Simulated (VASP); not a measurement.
Calculation: PBE GGA, VASP's PBE PAW potentials (set 64) (plane waves; VASP).

The input files of a VASP run:

### KPOINTS
```
Automatic
0
Gamma
 4 4 1
0 0 0
```

INCAR:
```
ALGO = Normal
LVHAR = .TRUE.
EDIFF = 1E-6   # SCF stop (eV)
IDIPOL = 3
GGA = PE   # PBE
LREAL = .FALSE.   # projection in real space or not
PREC = Normal
SIGMA = 0.1   # width (eV)
ISMEAR = 1   # Methfessel-Paxton
LORBIT = 11   # lm-projected
LCHARG = .FALSE.
DIPOL = 0.5 0.5 0.5
ENCUT = 400
LMAXMIX = 4   # l cut-off of mixed one-centre charges
NELMIN = 4
NELM = 100   # most electronic steps
SYSTEM = Cs(111) slab
LDIPOL = .TRUE.
LASPH = .TRUE.   # aspherical one-centre terms
LWAVE = .FALSE.
```

### POSCAR
```
Cs(111) slab
1
    8.6968131405     0.0000000000     0.0000000000
   -4.3484060662     7.5316611631     0.0000000000
    0.0000000000     0.0000000000    25.7732836416
Cs
6
Direct
  0.3333330000   0.6666670000   0.3382958097
  0.0000000000   0.0000000000   0.4002978997
  0.6666670000   0.3333330000   0.4583385349
  0.3333330000   0.6666670000   0.5416614651
  0.0000000000   0.0000000000   0.5997021003
  0.6666670000   0.3333330000   0.6617041903
```

POTCAR, in this order: Cs_sv (PBE.64 set). Program: vasp_std. Read from the step before: WAVECAR.

Output

OUTCAR:
```
 ion  position               nearest neighbor table
   1  0.333  0.667  0.338-
   2  0.000  0.000  0.400-
   3  0.667  0.333  0.458-
   4  0.333  0.667  0.542-
   5  0.000  0.000  0.600-
   6  0.667  0.333  0.662-
  LATTYP: Found a hexagonal cell.
 ALAT       =     8.6968131405
 C/A-ratio  =     2.9635319542
 Subroutine PRICEL returns:
 Original cell was already a primitive cell.
 Subroutine GETGRP returns: Found 12 space group operations
The static configuration has the point symmetry D_3d.
The dynamic configuration has the point symmetry D_3d.
 Subroutine INISYM returns: Found 12 space group operations
 Subroutine IBZKPT returns following result:
 Found      4 irreducible k-points:

 Following reciprocal coordinates:
            Coordinates               Weight
  0.000000  0.000000  0.000000      1.000000
  0.250000 -0.000000  0.000000      6.000000
  0.500000 -0.000000  0.000000      3.000000
  0.250000  0.250000  0.000000      6.000000
   k-points           NKPTS =      4   k-points in BZ     NKDIM =      4   number of bands    NBANDS=     32
   number of dos      NEDOS =    301   number of ions     NIONS =      6
   total plane-waves  NPLWV = 290304
   dimension x,y,z NGX =    48 NGY =   48 NGZ =  126
   dimension x,y,z NGXF=    96 NGYF=   96 NGZF=  252
   ions per type =               6
   PREC   = normal    normal or accurate (medium, high low for compatibility)
   ISTART =      1    job   : 0-new  1-cont  2-samecut
   ICHARG =      0    charge: 1-file 2-atom 10-const
   ISPIN  =      1    spin polarized calculation?
   LNONCOLLINEAR =      F non collinear calculations
   LSORBIT =      F    spin-orbit coupling
   INIWAV =      1    electr: 0-lowe 1-rand  2-diag
   ENCUT  =  400.0 eV  29.40 Ry    5.42 a.u.  14.18 14.18 42.03*2*pi/ulx,y,z
   NELM   =    100;   NELMIN=  4; NELMDL=  0     # of ELM steps
...
```

**OSZICAR**
```
       N       E                     dE             d eps       ncg     rms          rms(c)
DAV:   1    -0.446756699526E+01   -0.44676E+01   -0.49735E-06   168   0.382E-03    0.671E-04
DAV:   2    -0.446756688931E+01    0.10595E-06   -0.35071E-07   208   0.161E-03    0.323E-04
DAV:   3    -0.446756686915E+01    0.20165E-07   -0.27153E-07   168   0.119E-03    0.144E-04
DAV:   4    -0.446756687205E+01   -0.29049E-08   -0.23863E-08   128   0.572E-04
   1 F= -.44675669E+01 E0= -.44662275E+01  d E =-.401812E-02
```

**OUTCAR**
```
------------------------ aborting loop because EDIFF is reached ----------------------------------------
  FORCE on cell =-STRESS in cart. coord.  units (eV):
  Direction    XX          YY          ZZ          XY          YZ          ZX
  --------------------------------------------------------------------------------------
  Total        0.0158178      0.0158178     -0.2152946      0.0000000     -0.0000000      0.0000000
  in kB        0.0150120      0.0150120     -0.2043258      0.0000000     -0.0000000      0.0000000
  external PRESSURE =      -0.0581006 kB  Pullay stress =       0.0000000 kB
  volume of cell :     1688.19
      direct lattice vectors                 reciprocal lattice vectors
     8.696813140  0.000000000  0.000000000     0.114984648  0.066386409  0.000000000
    -4.348406066  7.531661163  0.000000000     0.000000000  0.132772834  0.000000000
     0.000000000  0.000000000 25.773283642     0.000000000  0.000000000  0.038799868
 POSITION                                       TOTAL-FORCE (eV/Angst)
 -----------------------------------------------------------------------------------
     -0.00000      5.02111      8.71899        -0.000000     -0.000000      0.025767
      0.00000      0.00000     10.31699        -0.000000     -0.000000     -0.002033
      4.34841      2.51055     11.81289        -0.000000      0.000000     -0.015847
     -0.00000      5.02111     13.96039         0.000000     -0.000000      0.015847
      0.00000      0.00000     15.45629        -0.000000      0.000000      0.002033
      4.34841      2.51055     17.05429        -0.000000      0.000000     -0.025767
 -----------------------------------------------------------------------------------
    total drift:                                0.000000     -0.000000      0.000000
  FREE ENERGIE OF THE ION-ELECTRON SYSTEM (eV)
  ---------------------------------------------------
  free  energy   TOTEN  =        -4.4675668721 eV

  energy  without entropy=       -4.4635487518  energy(sigma->0) =       -4.46622750

 total charge

# of ion       s       p       d       tot
------------------------------------------
    1        1.865   4.679   0.006   6.550
    2        1.867   4.676   0.007   6.551
    3        1.861   4.684   0.010   6.555
    4        1.861   4.684   0.010   6.555
    5        1.867   4.676   0.007   6.551
    6        1.865   4.679   0.006   6.550
--------------------------------------------------
tot         11.185  28.080   0.046  39.311
```
(Selected blocks of OUTCAR.)

The cell is a thin slab with vacuum, built from Cs (bcc): (111) face.
